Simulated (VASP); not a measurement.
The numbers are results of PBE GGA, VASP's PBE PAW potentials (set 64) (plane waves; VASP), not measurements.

VASP ran on this input.

File KPOINTS:
```
Automatic mesh
0
Gamma
6 6 3
0 0 0
```

### INCAR
```
ALGO=Normal
EDIFF=1E-6
EDIFFG=-0.02
ENCUT=480
GGA=PE
IBRION=2
ISIF=3
ISMEAR=0
LASPH=.TRUE.
LCHARG=.FALSE.
LMAXMIX=4
LREAL=.FALSE.
LWAVE=.FALSE.
NELM=100
NSW=60
PREC=Accurate
SIGMA=0.05
SYSTEM=SnS2
```

POSCAR:
```
SnS2
1.0
  3.7098486915   0.0000000000   0.0000000000
 -1.8549243457   3.2128234154   0.0000000000
  0.0000000000   0.0000000000   6.3149757940
Sn S
1 2
direct
  0.0000000000   0.0000000000   0.0000000000
  0.3333330000   0.6666670000   0.2334084620
  0.6666670000   0.3333330000   0.7665915380
```

POTCAR, in this order: Sn S (PBE.64 set). Program: vasp_std.

Output of the run:

### OUTCAR
```
 ion  position               nearest neighbor table
   1  0.000  0.000  0.000-   2 2.60   3 2.60   3 2.60   2 2.60   3 2.60   2 2.60
   2  0.333  0.667  0.233-   1 2.60   1 2.60   1 2.60
   3  0.667  0.333  0.767-   1 2.60   1 2.60   1 2.60
  LATTYP: Found a hexagonal cell.
 ALAT       =     3.7098486915
 C/A-ratio  =     1.7022192329
 Subroutine PRICEL returns:
 Original cell was already a primitive cell.
 Subroutine GETGRP returns: Found 12 space group operations
The static configuration has the point symmetry D_3d.
The dynamic configuration has the point symmetry D_3d.
 Subroutine INISYM returns: Found 12 space group operations
 Subroutine IBZKPT returns following result:
 Found     17 irreducible k-points:

 Following reciprocal coordinates:
            Coordinates               Weight
  0.000000  0.000000  0.000000      1.000000
  0.166667 -0.000000  0.000000      6.000000
  0.333333  0.000000  0.000000      6.000000
  0.500000 -0.000000  0.000000      3.000000
  0.166667  0.166667  0.000000      6.000000
  0.333333  0.166667  0.000000     12.000000
  0.333333  0.333333  0.000000      2.000000
  0.000000  0.000000  0.333333      2.000000
  0.166667 -0.000000  0.333333      6.000000
  0.000000  0.166667  0.333333      6.000000
  0.333333  0.000000  0.333333      6.000000
  0.000000  0.333333  0.333333      6.000000
  0.500000 -0.000000  0.333333      6.000000
  0.166667  0.166667  0.333333     12.000000
  0.333333  0.166667  0.333333     12.000000
 -0.166667  0.500000  0.333333     12.000000
  0.333333  0.333333  0.333333      4.000000
   k-points           NKPTS =     17   k-points in BZ     NKDIM =     17   number of bands    NBANDS=     12
   number of dos      NEDOS =    301   number of ions     NIONS =      3
   total plane-waves  NPLWV =  37632
   dimension x,y,z NGX =    28 NGY =   28 NGZ =   48
   dimension x,y,z NGXF=    56 NGYF=   56 NGZF=   96
...
```

File OSZICAR:
```
...
DAV:   1    -0.132441355651E+02   -0.22545E-02   -0.29979E-01   408   0.324E+00    0.340E-01
DAV:   2    -0.132437888104E+02    0.34675E-03   -0.15639E-02   416   0.951E-01    0.160E-01
DAV:   3    -0.132432555830E+02    0.53323E-03   -0.49019E-04   456   0.177E-01    0.912E-02
DAV:   4    -0.132430179210E+02    0.23766E-03   -0.83802E-04   456   0.182E-01    0.427E-02
DAV:   5    -0.132430260282E+02   -0.81072E-05   -0.95755E-05   468   0.769E-02    0.181E-02
DAV:   6    -0.132430212412E+02    0.47869E-05   -0.16887E-05   488   0.291E-02    0.678E-03
DAV:   7    -0.132430209041E+02    0.33716E-06   -0.48422E-06   448   0.146E-02
   7 F= -.13243021E+02 E0= -.13243021E+02  d E =-.155754E-02
       N       E                     dE             d eps       ncg     rms          rms(c)
DAV:   1    -0.132491340150E+02   -0.61128E-02   -0.11970E+00   408   0.650E+00    0.675E-01
DAV:   2    -0.132479238696E+02    0.12101E-02   -0.62242E-02   416   0.190E+00    0.318E-01
DAV:   3    -0.132458090940E+02    0.21148E-02   -0.18756E-03   456   0.349E-01    0.182E-01
DAV:   4    -0.132448188853E+02    0.99021E-03   -0.35291E-03   456   0.372E-01    0.831E-02
DAV:   5    -0.132448601644E+02   -0.41279E-04   -0.40196E-04   468   0.157E-01    0.369E-02
DAV:   6    -0.132448436440E+02    0.16520E-04   -0.68995E-05   496   0.585E-02    0.143E-02
DAV:   7    -0.132448418431E+02    0.18009E-05   -0.18222E-05   488   0.286E-02    0.616E-03
DAV:   8    -0.132448425707E+02   -0.72761E-06   -0.27686E-06   416   0.136E-02
   8 F= -.13244843E+02 E0= -.13244843E+02  d E =-.337921E-02
       N       E                     dE             d eps       ncg     rms          rms(c)
DAV:   1    -0.132624290710E+02   -0.17587E-01   -0.47377E+00   408   0.130E+01    0.133E+00
DAV:   2    -0.132591990830E+02    0.32300E-02   -0.24551E-01   424   0.378E+00    0.624E-01
DAV:   3    -0.132509887381E+02    0.82103E-02   -0.67956E-03   456   0.672E-01    0.363E-01
DAV:   4    -0.132467190557E+02    0.42697E-02   -0.15540E-02   456   0.771E-01    0.160E-01
DAV:   5    -0.132469038740E+02   -0.18482E-03   -0.17281E-03   468   0.323E-01    0.774E-02
DAV:   6    -0.132468545624E+02    0.49312E-04   -0.28644E-04   484   0.118E-01    0.323E-02
DAV:   7    -0.132468456552E+02    0.89072E-05   -0.57381E-05   460   0.523E-02    0.111E-02
DAV:   8    -0.132468486986E+02   -0.30435E-05   -0.14854E-05   456   0.278E-02    0.128E-02
DAV:   9    -0.132468494837E+02   -0.78503E-06   -0.59594E-07   296   0.680E-03
   9 F= -.13246849E+02 E0= -.13246849E+02  d E =-.538612E-02
       N       E                     dE             d eps       ncg     rms          rms(c)
DAV:   1    -0.132525589869E+02   -0.57103E-02   -0.36749E-01   416   0.367E+00    0.462E-01
DAV:   2    -0.132493451848E+02    0.32138E-02   -0.20740E-02   448   0.108E+00    0.262E-01
DAV:   3    -0.132482197998E+02    0.11254E-02   -0.13741E-03   464   0.247E-01    0.154E-01
DAV:   4    -0.132477987910E+02    0.42101E-03   -0.11076E-03   456   0.202E-01    0.547E-02
DAV:   5    -0.132477914833E+02    0.73078E-05   -0.63117E-05   480   0.642E-02    0.205E-02
DAV:   6    -0.132477875691E+02    0.39142E-05   -0.20544E-05   480   0.292E-02    0.117E-02
DAV:   7    -0.132477874993E+02    0.69775E-07   -0.14606E-06   328   0.103E-02
  10 F= -.13247787E+02 E0= -.13247787E+02  d E =-.938016E-03
       N       E                     dE             d eps       ncg     rms          rms(c)
DAV:   1    -0.132492741938E+02   -0.14866E-02   -0.10919E-01   416   0.200E+00    0.252E-01
DAV:   2    -0.132483131419E+02    0.96105E-03   -0.61763E-03   444   0.586E-01    0.142E-01
DAV:   3    -0.132479773501E+02    0.33579E-03   -0.41531E-04   464   0.135E-01    0.825E-02
DAV:   4    -0.132478525389E+02    0.12481E-03   -0.32363E-04   460   0.109E-01    0.304E-02
DAV:   5    -0.132478488011E+02    0.37378E-05   -0.18617E-05   472   0.350E-02    0.109E-02
DAV:   6    -0.132478469188E+02    0.18824E-05   -0.63811E-06   484   0.162E-02    0.603E-03
DAV:   7    -0.132478468066E+02    0.11219E-06   -0.43542E-07   252   0.560E-03
  11 F= -.13247847E+02 E0= -.13247847E+02  d E =-.997323E-03
       N       E                     dE             d eps       ncg     rms          rms(c)
DAV:   1    -0.132479650226E+02   -0.11810E-03   -0.80556E-03   416   0.543E-01    0.688E-02
DAV:   2    -0.132478926885E+02    0.72334E-04   -0.45972E-04   444   0.160E-01    0.389E-02
DAV:   3    -0.132478684094E+02    0.24279E-04   -0.31075E-05   468   0.369E-02    0.223E-02
DAV:   4    -0.132478609810E+02    0.74284E-05   -0.23171E-05   460   0.293E-02    0.843E-03
DAV:   5    -0.132478618505E+02   -0.86948E-06   -0.11875E-06   268   0.932E-03
  12 F= -.13247862E+02 E0= -.13247862E+02  d E =-.101237E-02
       N       E                     dE             d eps       ncg     rms          rms(c)
DAV:   1    -0.132486267328E+02   -0.76575E-03   -0.24850E-01   408   0.297E+00    0.302E-01
DAV:   2    -0.132485896342E+02    0.37099E-04   -0.12337E-02   484   0.828E-01    0.166E-01
DAV:   3    -0.132483400192E+02    0.24962E-03   -0.31816E-04   500   0.141E-01    0.870E-02
DAV:   4    -0.132481892687E+02    0.15075E-03   -0.46137E-04   456   0.132E-01    0.353E-02
DAV:   5    -0.132481872252E+02    0.20435E-05   -0.36582E-05   496   0.472E-02    0.200E-02
DAV:   6    -0.132481851871E+02    0.20381E-05   -0.92168E-06   480   0.204E-02    0.113E-02
DAV:   7    -0.132481847568E+02    0.43031E-06   -0.69841E-07   252   0.696E-03
  13 F= -.13248185E+02 E0= -.13248185E+02  d E =-.322906E-03
       N       E                     dE             d eps       ncg     rms          rms(c)
DAV:   1    -0.132482497412E+02   -0.64554E-04   -0.29912E-02   408   0.103E+00    0.105E-01
DAV:   2    -0.132482444173E+02    0.53240E-05   -0.14853E-03   480   0.286E-01    0.558E-02
DAV:   3    -0.132482143074E+02    0.30110E-04   -0.39268E-05   496   0.493E-02    0.286E-02
DAV:   4    -0.132481965600E+02    0.17747E-04   -0.52134E-05   452   0.443E-02    0.122E-02
DAV:   5    -0.132481957653E+02    0.79478E-06   -0.42170E-06   500   0.160E-02
  14 F= -.13248196E+02 E0= -.13248196E+02  d E =-.333915E-03
       N       E                     dE             d eps       ncg     rms          rms(c)
DAV:   1    -0.132484065244E+02   -0.20996E-03   -0.22662E-02   408   0.927E-01    0.925E-02
DAV:   2    -0.132483850829E+02    0.21442E-04   -0.12741E-03   476   0.296E-01    0.466E-02
DAV:   3    -0.132483407827E+02    0.44300E-04   -0.64202E-05   484   0.639E-02    0.250E-02
DAV:   4    -0.132483302032E+02    0.10579E-04   -0.31224E-05   508   0.371E-02    0.683E-03
DAV:   5    -0.132483301652E+02    0.38014E-07   -0.27212E-06   348   0.130E-02
  15 F= -.13248330E+02 E0= -.13248330E+02  d E =-.134400E-03
       N       E                     dE             d eps       ncg     rms          rms(c)
DAV:   1    -0.132483363093E+02   -0.61061E-05   -0.92548E-04   408   0.188E-01    0.190E-02
DAV:   2    -0.132483362984E+02    0.10925E-07   -0.52347E-05   496   0.596E-02    0.856E-03
DAV:   3    -0.132483347447E+02    0.15536E-05   -0.22285E-06   388   0.125E-02    0.452E-03
DAV:   4    -0.132483345062E+02    0.23856E-06   -0.13884E-06   228   0.832E-03
  16 F= -.13248335E+02 E0= -.13248335E+02  d E =-.138741E-03
       N       E                     dE             d eps       ncg     rms          rms(c)
DAV:   1    -0.132487701630E+02   -0.43542E-03   -0.17503E-02   408   0.809E-01    0.936E-02
DAV:   2    -0.132485546460E+02    0.21552E-03   -0.62672E-04   492   0.202E-01    0.490E-02
DAV:   3    -0.132484462813E+02    0.10836E-03   -0.17689E-04   472   0.832E-02    0.260E-02
DAV:   4    -0.132484294584E+02    0.16823E-04   -0.50286E-05   508   0.442E-02    0.111E-02
DAV:   5    -0.132484285058E+02    0.95269E-06   -0.21355E-06   328   0.129E-02
  17 F= -.13248429E+02 E0= -.13248429E+02  d E =-.939996E-04
```

**OUTCAR**
```
------------------------ aborting loop because EDIFF is reached ----------------------------------------
  FORCE on cell =-STRESS in cart. coord.  units (eV):
  Direction    XX          YY          ZZ          XY          YZ          ZX
  --------------------------------------------------------------------------------------
  Total        0.0161221      0.0161221      0.0254166      0.0000000      0.0000000     -0.0000000
  in kB        0.3221328      0.3221329      0.5078443      0.0000000      0.0000000     -0.0000000
  external PRESSURE =       0.3840367 kB  Pullay stress =       0.0000000 kB
  volume of cell :       80.19
      direct lattice vectors                 reciprocal lattice vectors
     3.698039215 -0.000000000 -0.000000000     0.270413574  0.156123340  0.000000000
    -1.849019608  3.202596107 -0.000000000     0.000000000  0.312246679  0.000000000
    -0.000000000 -0.000000000  6.770537001     0.000000000  0.000000000  0.147698772
  FREE ENERGIE OF THE ION-ELECTRON SYSTEM (eV)
  ---------------------------------------------------
  free  energy   TOTEN  =       -13.2484285058 eV

  energy  without entropy=      -13.2484285058  energy(sigma->0) =      -13.24842851

 reached required accuracy - stopping structural energy minimisation
```
(Selected blocks of OUTCAR.)

### CONTCAR
```
SnS2
   1.00000000000000
     3.6980392151806272   -0.0000000000001992   -0.0000000000000002
    -1.8490196075406442    3.2025961068449229   -0.0000000000000000
    -0.0000000000000002   -0.0000000000000001    6.7705370013530226
  Sn              S
     1     2
Direct
     1.0000000000000000    0.0000000000000000    1.0000000000000000
     0.3333330000000032    0.6666669999999968    0.2182333940452785
     0.6666669999999968    0.3333330000000032    0.7817666059547217
```

Energy and stress use the plane-wave basis of the starting cell. Without a dispersion term in the relaxation, distances and binding between the weakly bound layers, chains or molecules are unreliable, and so is what depends on them.

The structure comes from a computed database's SnS2 entry (P-3m1); how it stands against other phases isn't given here. This run relaxes it. Symmetry was kept, so distortions that lower it aren't found. The start is the result of an earlier pass.
